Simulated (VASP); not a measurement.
Here is the system:

```
AgI
1.0
    2.31907    -4.01674     0.00000
    2.31907     4.01674     0.00000
    0.00000     0.00000     7.57814
Ag I
2 2
Direct
  0.66667   0.33333   0.50007
  0.33333   0.66667   0.00007
  0.66667   0.33333   0.87493
  0.33333   0.66667   0.37493
```

The numbers are results of r2SCAN meta-GGA with spin-orbit coupling, VASP's PBE PAW potentials (set 64) (plane waves; VASP 6.6.1), not measurements. Settings: 400 eV cut-off, 5×5×3 Γ-centred mesh, Gaussian smearing of 0.050 eV, potentials Ag I.

Task: Give the energies of bands 27 to 40 at the high-symmetry points, in eV from the valence-band maximum.

Result: 
```
band      Γ      M      K      A      L      H
----  -----  -----  -----  -----  -----  -----
27    -1.03  -2.66  -2.74  -1.80  -2.81  -2.70
28    -1.03  -2.66  -2.61  -1.80  -2.81  -2.70
29    -0.74  -2.34  -2.61  -0.71  -1.52  -2.13
30    -0.74  -2.34  -2.54  -0.71  -1.52  -2.13
31    -0.61  -1.88  -1.69  -0.71  -1.52  -1.96
32    -0.61  -1.88  -1.66  -0.71  -1.52  -1.96
33    -0.04  -1.21  -1.66  -0.38  -1.25  -1.30
34    -0.04  -1.21  -1.60  -0.38  -1.25  -1.30
35     0.00  -0.85  -1.44  -0.38  -1.25  -1.25
36     0.00  -0.85  -1.44  -0.38  -1.25  -1.25
37     1.61   3.54   4.41   2.89   3.45   4.11
38     1.61   3.54   4.49   2.89   3.45   4.11
39     2.88   3.76   4.49   2.89   3.45   4.21
40     2.88   3.76   4.72   2.89   3.45   4.21
```

The gap is direct, 1.61 eV, from the valence maximum at Γ to the conduction minimum at Γ.

The compound is AgI in the wurtzite structure. It was relaxed first.
